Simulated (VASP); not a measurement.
Write the native input for VASP 6.6.1 that does the following.

* Task: single point
* Functional: PBE
* Potentials or basis: VASP PAW PBE potentials, release 64 (Si, As)
* Cutoff: 520 eV
* k mesh: 6 × 6 × 4
* Occupations: gaussian, width 0.1 eV
* Spin: no spin polarisation
* Dipole correction: no
* Further INCAR settings: ALGO = Normal; EDIFF = 1e-06; NBANDS = 16

The structure of Si3As lies in POSCAR:

```
Si3As
1.0
    4.6927470936      0.0000000000      0.0000000000
   -2.3463735468      4.0640381966      0.0000000000
    0.0000000000      0.0000000000      4.8603527851
Si As
3 1
Direct
    0.0000000000      0.0000000000      0.5000000000
    0.3333333333      0.6666666667      0.0000000000
    0.6666666667      0.3333333333      0.0000000000
    0.0000000000      0.0000000000      0.0000000000
```

The cell was built by a generator and needn't be a form met in nature.

The cell isn't the ideal one: species swapped into the Li3N type (P6/mmm, No. 191).

One way to write it, as run:

INCAR

```
SYSTEM = Si3As
ALGO = Normal
EDIFF = 1E-6
ENCUT = 520
GGA = PE
ISIF = 2
ISMEAR = 0
LASPH = .TRUE.
LCHARG = .FALSE.
LREAL = .FALSE.
LWAVE = .FALSE.
NBANDS = 16
NELM = 80
PREC = Accurate
SIGMA = 0.1
```

KPOINTS

```
k-points
0
G
  6 6 4
  0 0 0
```

Potentials or basis: VASP PAW PBE potentials, release 64 (Si, As).

The run is started by

```console
$ cat potpaw_PBE.64/Si/POTCAR potpaw_PBE.64/As/POTCAR > POTCAR
$ mpirun -np 1 vasp_std > vasp.out
```

Results of the run:

```yaml
Pressure: 0.3 GPa
Band_gap_on_the_k_mesh: none (metal or under the smearing width)
```

Run time: 26 s on 1 thread of Intel(R) Xeon(R) Platinum 8488C (Sapphire Rapids), with other jobs on the host, peak memory 0.2 GiB.
